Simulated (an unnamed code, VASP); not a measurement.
# One calculation of VRe3F, two programs

```
V Re F
1.0
     4.15262    0.00000    0.00000
     0.00000    4.15262    0.00000
     0.00000    0.00000    4.15262
V Re F
1 3 1
Cartesian
  2.0763 2.0763 2.0763
  0.0000 2.0763 0.0000
  2.0763 0.0000 0.0000
  0.0000 0.0000 2.0763
  0.0000 0.0000 0.0000
```

Change from the starting cell: species swapped into the Gd3InN type (Pm-3m, No. 221).

Alike in both runs: task relaxation of cell and atoms; functional PBE; k mesh 10 × 10 × 10; occupations gaussian, width 0.1 eV; no spin polarisation.

|  | VASP | unnamed code |
| --- | --- | --- |
| version | VASP 6.6.1 | unnamed code |
| potentials or method | VASP PAW PBE potentials, release 64 (V_sv, Re, F) | scalar-relativistic, plane waves, PAW |
| plane-wave cutoff (eV) | 600 | 420 |
| valence electrons in the cell | 41 | 65 |

The unnamed code gave:

- gap on the k mesh at the Fermi level, each at its own relaxed structure (eV): none
- relaxed volume (Å³/atom): 14.27
- relaxed cell length with the largest relative difference (Å): 4.148

Task: What did VASP give for the same quantities?

Result: gap on the k mesh at the Fermi level, each at its own relaxed structure (eV): none; relaxed volume (Å³/atom): 14.34; relaxed cell length with the largest relative difference (Å): 4.154.

A gap of «none» marks a metal or a gap that the smearing closes. The two sets of potentials don't hold the same shells in valence.

Caveats: an odd number of electrons without spin polarisation forces a metal; a magnetic or distorted state may lie lower; the run has no spin polarisation; semilocal functionals often make such compounds metallic where correlation or magnetic order opens a gap, which also shifts bond lengths. Spin-orbit coupling is left out, which matters for the levels of Re.

Time and hardware:

- unnamed code: 35 s of wall time on 1 thread of an Arm Neoverse V2, started by `dft run input.yaml --threads 1 --pin off --max-ram 2048MiB --backend cpu --events-out ev --progress --plain --runs-dir out`.

Each time is that of a single run on a shared host, so it is rough. The unnamed code's time covers its whole relaxation, of 4 steps. The unnamed code was a development build.
